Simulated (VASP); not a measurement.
# VAs (F-43m) in VASP: single point with PBE

Aim: the single point of VAs with PBE.

All numbers are computed with VASP 6.6.1; they aren't measurements. Logs are shortened: lines on timing, memory, paths and dates and some standing lists are left out, and cuts for length are marked.

### 1 The cell of the first run

It takes space group F-43m (No. 216, cubic). Conventional cell: a = 5.523 Å, b = 5.523 Å, c = 5.523 Å, α = 90.00°, β = 90.00°, γ = 90.00°. V (site symmetry -43m) has 4 As at 2.39 Å within 3.2 Å. As (site symmetry -43m) has 4 V at 2.39 Å within 3.2 Å.

### 2 Single point, PBE, collinear spin, ferromagnetic start

POSCAR reads:

```
VAs
1.0
    0.0000000000      2.7614547800      2.7614547800
    2.7614547800      0.0000000000      2.7614547800
    2.7614547800      2.7614547800      0.0000000000
V As
1 1
Direct
    0.0000000000      0.0000000000      0.0000000000
    0.2500000000      0.2500000000      0.2500000000
```

INCAR.step1 reads:

```
SYSTEM = VAs
  PREC = Accurate
  ENCUT = 400
  EDIFF = 1E-6
  ISMEAR = 0
  SIGMA = 0.0849
  LREAL = .False.
  LASPH = .True.
  NELM = 200
  ALGO = Normal
  ISIF = 2
  LWAVE = .False.
  LCHARG = .True.
  ISPIN = 2
  MAGMOM = 2 0
  LMAXMIX = 4
  GGA = PE
  NBANDS = 20
  GGA_COMPAT = .False.
  NEDOS = 2001
  LORBIT = 11
```

KPOINTS.step1 reads:

```
regular mesh
0
Gamma
  6 6 6
  0 0 0
```

INCAR.step2 reads:

```
SYSTEM = VAs
  PREC = Accurate
  ENCUT = 400
  EDIFF = 1E-6
  ISMEAR = -5
  SIGMA = 0.0849
  LREAL = .False.
  LASPH = .True.
  NELM = 200
  ALGO = Normal
  ISIF = 2
  LWAVE = .False.
  LCHARG = .False.
  ISPIN = 2
  MAGMOM = 2 0
  LORBIT = 11
  LMAXMIX = 4
  GGA = PE
  NEDOS = 2001
  ICHARG = 11
  GGA_COMPAT = .False.
```

KPOINTS.step2 reads:

```
regular mesh
0
Gamma
  9 9 9
  0 0 0
```

Potentials or basis: VASP PAW PBE potentials, release 64 (V_sv, As).

On the command line:

```console
cat potpaw_PBE.64/V_sv/POTCAR potpaw_PBE.64/As/POTCAR > POTCAR
cp INCAR.step1 INCAR
cp KPOINTS.step1 KPOINTS
mpirun -np 1 vasp_std > vasp.out
cp INCAR.step2 INCAR
cp KPOINTS.step2 KPOINTS
mpirun -np 1 vasp_std > vasp.out
```

OUTCAR:

```text
SYSTEM = VAs
   PREC = Accurate
   ENCUT = 400
   EDIFF = 1E-6
   ISMEAR = -5
   LREAL = .False.
   LASPH = .True.
   NELM = 200
   ISIF = 2
   ISPIN = 2
   LORBIT = 11
   GGA = PE
   ICHARG = 11

 ion  position               nearest neighbor table
   1  0.000  0.000  0.000-   2 2.39   2 2.39   2 2.39   2 2.39
   2  0.250  0.250  0.250-   1 2.39   1 2.39   1 2.39   1 2.39

  LATTYP: Found a face centered cubic cell.
 ALAT       =     5.5229095600

  Lattice vectors:

 A1 = (   0.0000000000,   2.7614547800,   2.7614547800)
 A2 = (   2.7614547800,   0.0000000000,   2.7614547800)
 A3 = (   2.7614547800,   2.7614547800,   0.0000000000)

Analysis of symmetry for initial positions (statically):
=====================================================================
 Subroutine PRICEL returns:
 Original cell was already a primitive cell.

 Routine SETGRP: Setting up the symmetry group for a
 face centered cubic supercell.

 Subroutine GETGRP returns: Found 24 space group operations
 (whereof 24 operations were pure point group operations)
 out of a pool of 48 trial point group operations.

The static configuration has the point symmetry T_d .

Analysis of symmetry for dynamics (positions and initial velocities):
=====================================================================
 Subroutine PRICEL returns:
 Original cell was already a primitive cell.

 Routine SETGRP: Setting up the symmetry group for a
 face centered cubic supercell.

 Subroutine GETGRP returns: Found 24 space group operations
 (whereof 24 operations were pure point group operations)
 out of a pool of 48 trial point group operations.

The dynamic configuration has the point symmetry T_d .

Analysis of structural, dynamic, and magnetic symmetry:
=====================================================================
 Subroutine PRICEL returns:
 Original cell was already a primitive cell.

 Routine SETGRP: Setting up the symmetry group for a
 face centered cubic supercell.

 Subroutine GETGRP returns: Found 24 space group operations
 (whereof 24 operations were pure point group operations)
 out of a pool of 48 trial point group operations.

The overall configuration has the point symmetry T_d .

 Subroutine INISYM returns: Found 24 space group operations
 (whereof 24 operations are pure point group operations),
 and found     1 'primitive' translations

----------------------------------------------------------------------------------------

                                     Primitive cell

  volume of cell :      42.1157

  direct lattice vectors                    reciprocal lattice vectors
     0.000000000  2.761454780  2.761454780    -0.181063983  0.181063983  0.181063983
     2.761454780  0.000000000  2.761454780     0.181063983 -0.181063983  0.181063983
     2.761454780  2.761454780  0.000000000     0.181063983  0.181063983 -0.181063983

  length of vectors
     3.905286802  3.905286802  3.905286802     0.313612017  0.313612017  0.313612017

  position of ions in fractional coordinates (direct lattice)
     0.000000000  0.000000000  0.000000000
     0.250000000  0.250000000  0.250000000

  ion indices of the primitive-cell ions
   primitive index   ion index
                 1           1
                 2           2

----------------------------------------------------------------------------------------

 KPOINTS: regular mesh

Automatic generation of k-mesh.
 Grid dimensions read from file:
 generate k-points for:    9    9    9

 Generating k-lattice:

  Cartesian coordinates                     Fractional coordinates (reciprocal lattice)
    -0.020118220  0.020118220  0.020118220     0.111111111  0.000000000  0.000000000
     0.020118220 -0.020118220  0.020118220     0.000000000  0.111111111  0.000000000
     0.020118220  0.020118220 -0.020118220     0.000000000  0.000000000  0.111111111

  Length of vectors
     0.034845780  0.034845780  0.034845780

  Shift w.r.t. Gamma in fractional coordinates (k-lattice)
     0.000000000  0.000000000  0.000000000

 TETIRR: Found    115 inequivalent tetrahedra from     4374

 Subroutine IBZKPT returns following result:
[... 38 lines left out ...]
   NGXF,Y,Z  is equivalent  to a cutoff of  23.84, 23.84, 23.84 a.u.
 SYSTEM =  VAs
   PREC   = accura    normal or accurate (medium, high low for compatibility)
   ISTART =      0    job   : 0-new  1-cont  2-samecut
   ICHARG =     11    charge: 1-file 2-atom 10-const
   ISPIN  =      2    spin polarized calculation?
   LNONCOLLINEAR =      F non collinear calculations
   LSORBIT =      F    spin-orbit coupling
   LASPH  =      T    aspherical Exc in radial PAW
   ENCUT  =  400.0 eV  29.40 Ry    5.42 a.u.   6.37  6.37  6.37*2*pi/ulx,y,z
   NELM   =    200;   NELMIN=  2; NELMDL=  0     # of ELM steps
   EDIFF  = 0.1E-05   stopping-criterion for ELM
   LREAL  =      F    real-space projection
   EDIFFG = 0.1E-04   stopping-criterion for IOM
   NSW    =      0    number of steps for IOM
   IBRION =     -1    ionic relax: 0-MD 1-quasi-New 2-CG
   NFREE  =      0    steps in history (QN), initial steepest desc. (CG)
   ISIF   =      2    stress and relaxation
   ISYM   =      2    0-nonsym 1-usesym 2-fastsym
   POTIM  = 0.5000    time-step for ionic-motion
   TEBEG  =    0.0;   TEEND  =   0.0 temperature during run
   PSTRESS=    0.0 pullay stress
   NELECT =      18.0000    total number of electrons
   NUPDOWN=      -1.0000    fix difference up-down
   EMIN   =  10.00;   EMAX   =-10.00  energy-range for DOS
   EFERMI =   0.00;   METHOD = LEGACY
   ISMEAR =    -5;   SIGMA  =   0.08  broadening in eV -4-tet -1-fermi 0-gaus
   EFERMI_NEDOS =   21; number of points for ismear=-14 and -15
   IALGO  =     38    algorithm
   IMIX   =      4    mixing-type and parameters
     AMIX     =   0.40;   BMIX     =  1.00
     AMIX_MAG =   1.60;   BMIX_MAG =  1.00
  volume/ion in A,a.u.               =      21.06       142.11
  Fermi-wavevector in a.u.,A,eV,Ry     =   1.233155  2.330325 20.689995  1.520672
  Thomas-Fermi vector in A             =   2.367897
   LORBIT       =     11    0 simple, 1 ext, 2 COOP (PROOUT), +10 PAW based schemes
   GGA     = PE    functional components
   LHFCALC =     F    Hartree Fock is set to
   AEXX    =    0.0000 exact exchange contribution
   IVDW    =     0    specifies the selected vdW correction
   LEPSILON=     F    determine dielectric tensor
   LRPA    =     F    only Hartree local field effects (RPA)
 spin polarized calculation
 Fermi weights with tetrahedron method with Bloechl corrections
  energy-cutoff  :      400.00
  volume of cell :       42.12
 maximum number of plane-waves:       778
 NGX is ok and might be reduce to    28

 number of electron      18.0000006 magnetization       1.9909109

 Free energy of the ion-electron system (eV)
  ---------------------------------------------------
  ext. energy  EPLUGINS =         0.00000000
  ---------------------------------------------------
  free energy    TOTEN  =       -13.29706996 eV

  energy without entropy =      -13.29706996  energy(sigma->0) =      -13.29706996

 E-fermi :   4.9293     XC(G=0):  -9.9950

 val. band max:        4.9202483176   @ k =   0.4444   0.4444   0.0000
 cond. band min:       5.0493758124   @ k =  -0.4444   0.4444   0.0000
 fundamental gap:      0.1291274948
 Fermi energy:         4.9293390711

 spin component 1

 k-point     1 :       0.0000    0.0000    0.0000
  band No.  band energies     occupation
      1     -59.7359      1.00000
      2     -33.6301      1.00000
      3     -33.6301      1.00000
      4     -33.6301      1.00000
      5      -6.6687      1.00000
      6       2.3185      1.00000
      7       2.3185      1.00000
      8       2.3185      1.00000
      9       4.5374      1.00000
     10       4.5374      1.00000
     11       8.7039      0.00000
     12       9.8491      0.00000
     13       9.8491      0.00000
     14       9.8491      0.00000
[... 379 lines left out ...]
      3     -33.6394      1.00000
      4     -33.6393      1.00000
      5      -5.1101      1.00000
      6       0.5266      1.00000
      7       3.1485      1.00000
      8       3.1485      1.00000
      9       3.9603      1.00000
     10       4.9202      1.00000
     11       5.4381      0.00000
     12       5.9403      0.00000
     13       5.9403      0.00000
     14      10.2530      0.00000

 [... further k-points ...]

 spin component 2

 k-point     1 :       0.0000    0.0000    0.0000
  band No.  band energies     occupation
      1     -57.8668      1.00000
      2     -31.7752      1.00000
      3     -31.7752      1.00000
      4     -31.7752      1.00000
      5      -6.6444      1.00000
      6       2.9466      1.00000
      7       2.9466      1.00000
      8       2.9466      1.00000
      9       6.5151      0.00000
     10       6.5151      0.00000
     11       9.1321      0.00000
     12      10.5609      0.00000
     13      10.5609      0.00000
     14      10.5609      0.00000
[... 379 lines left out ...]
      3     -31.7857      1.00000
      4     -31.7857      1.00000
      5      -5.1720      1.00000
      6       0.9346      1.00000
      7       3.4789      1.00000
      8       3.4789      1.00000
      9       5.0506      0.00000
     10       7.0226      0.00000
     11       7.0414      0.00000
     12       7.1242      0.00000
     13       7.1242      0.00000
     14      11.1839      0.00000

 [... further k-points ...]

------------------------ aborting loop because EDIFF is reached ----------------------------------------

  FORCE on cell =-STRESS in cart. coord.  units (eV):
  Direction    XX          YY          ZZ          XY          YZ          ZX
  --------------------------------------------------------------------------------------
  -------------------------------------------------------------------------------------
  Total        1.8500434      1.8500434      1.8500434     -0.0000000      0.0000000     -0.0000000
  in kB       70.3799100     70.3799100     70.3799100     -0.0000000      0.0000000     -0.0000000
  external PRESSURE =      70.3799100 kB  Pullay stress =       0.0000000 kB

 VOLUME and BASIS-vectors are now :
 -----------------------------------------------------------------------------
  energy-cutoff  :      400.00
  volume of cell :       42.12
      direct lattice vectors                 reciprocal lattice vectors
     0.000000000  2.761454780  2.761454780    -0.181063983  0.181063983  0.181063983
     2.761454780  0.000000000  2.761454780     0.181063983 -0.181063983  0.181063983
     2.761454780  2.761454780  0.000000000     0.181063983  0.181063983 -0.181063983

 POSITION                                       TOTAL-FORCE (eV/Angst)
 -----------------------------------------------------------------------------------
      0.00000      0.00000      0.00000         0.000000      0.000000      0.000000
      1.38073      1.38073      1.38073        -0.000000     -0.000000     -0.000000
 -----------------------------------------------------------------------------------
    total drift:                               -0.000000     -0.000000     -0.000000

  FREE ENERGIE OF THE ION-ELECTRON SYSTEM (eV)
  ---------------------------------------------------
  free  energy   TOTEN  =       -13.2970699585 eV

  energy  without entropy=      -13.2970699585  energy(sigma->0) =      -13.29706996

 total charge

# of ion       s       p       d       tot
------------------------------------------
    1        2.251   6.154   3.143  11.548
    2        1.221   1.703   0.042   2.966
--------------------------------------------------
tot          3.472   7.857   3.186  14.514

 magnetization (x)

# of ion       s       p       d       tot
------------------------------------------
    1        0.017   0.004   1.893   1.915
    2       -0.017  -0.140   0.031  -0.126
--------------------------------------------------
tot          0.000  -0.136   1.924   1.788
```

It used 36 s of CPU time on 1 thread of Intel(R) Xeon(R) Processor (Emerald Rapids), with other jobs on the host.

What came out:

- Net moment: 1.99 μB per cell
- Site moments: V +1.92; As -0.13 μB
- Valence electrons inside the program's atomic spheres: V 11.55; As 2.97
